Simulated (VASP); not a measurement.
# CO: screened Coulomb integrals of an active space by constrained RPA

CO, molecule in box, 2 atoms in the cell. PBE, constrained RPA for the effective Coulomb interaction; PAW potentials C_GW, O_GW (PBE set).

| Bond length | Screened Coulomb integral, mean over all pairs of target states (eV) | Bare Coulomb integral, mean over all pairs (eV) | Screened exchange between different states, mean (eV) | Bare exchange between different states, mean (eV) | Time (s) |
|---|---|---|---|---|---|
| 1.685 Å, 1.50 times the bond of the free molecule (measured, or relaxed with PBE0-D4) | 10.00 | 13.04 | 0.85 | 1.64 | 126 |
| 2.022 Å, 1.80 times the bond of the free molecule (measured, or relaxed with PBE0-D4) | 9.47 | 12.50 | 0.78 | 1.75 | 152 |
| 2.471 Å, 2.20 times the bond of the free molecule (measured, or relaxed with PBE0-D4) | 8.98 | 11.96 | – | – | 335 |

Limits: the molecule sits in a small periodic box, whose images bear on all the integrals, and no larger one was tried; row 3: bands 4 and 5 have equal energies and are mixed arbitrarily, so single integrals with them aren't fixed.

## Input of the first row

INCAR.step1:
```
SYSTEM = CO
ALGO     = Normal         ! electronic algorithm
EDIFF    = 1E-7           ! SCF threshold, eV
ENCUT    = 420            ! plane-wave cutoff, eV
GGA      = PE             ! functional
ISMEAR   = -1             ! smearing method
LASPH    = .TRUE.         ! aspherical terms in the spheres
LCHARG   = .FALSE.        ! write CHGCAR
LWAVE    = .TRUE.         ! write WAVECAR
NELM     = 150            ! most SCF steps
PREC     = Accurate       ! precision mode
SIGMA    = 0.02           ! smearing width, eV
```

INCAR.step2, as INCAR.step1 but for:
```
- ALGO = Normal
- NELM = 150
+ ALGO = Exact
+ LOPTICS = .TRUE.
+ NBANDS = 125
+ NELM = 1
```

INCAR.step3:
```
SYSTEM = CO
ALGO     = CRPA           ! electronic algorithm
ENCUT    = 420            ! plane-wave cutoff, eV
ENCUTGW  = 90             ! cutoff of the response function
GGA      = PE             ! functional
ISMEAR   = -1             ! smearing method
LASPH    = .TRUE.         ! aspherical terms in the spheres
LCHARG   = .FALSE.        ! write CHGCAR
LOCALIZED_BASIS= BLOCH        
LWAVE    = .FALSE.        ! write WAVECAR
NBANDS   = 128            ! bands
NCRPA_BANDS= 4 5 6 7      
NTARGET_STATES= 4 5 6 7      
PREC     = Accurate       ! precision mode
PRECFOCK = Fast         
SIGMA    = 0.02           ! smearing width, eV
```

KPOINTS:
```
k-points
0
Gamma
  1 1 1
```

POSCAR:
```
CO
1.0
    6.9400000000      0.0000000000      0.0000000000
    0.0000000000      5.9700000000      0.0000000000
    0.0000000000      0.0000000000      6.2400000000
C O
1 1
Direct
    0.6037247800      0.4610301500      0.5594230800
    0.3962752200      0.5389698500      0.4405769200
```

Commands (each step's output is kept before the next begins):
```
cat potpaw_PBE.64/C_GW/POTCAR potpaw_PBE.64/O_GW/POTCAR > POTCAR
cp INCAR.step1 INCAR
mpirun -np 4 vasp_std > vasp.out
cp INCAR.step2 INCAR
mpirun -np 4 vasp_std > vasp.out
cp INCAR.step3 INCAR
mpirun -np 4 vasp_std > vasp.out
```

VASP 6.6.1 took 126 s on 4 cores (Intel Xeon Platinum 8488C (Sapphire Rapids)), a shared host.
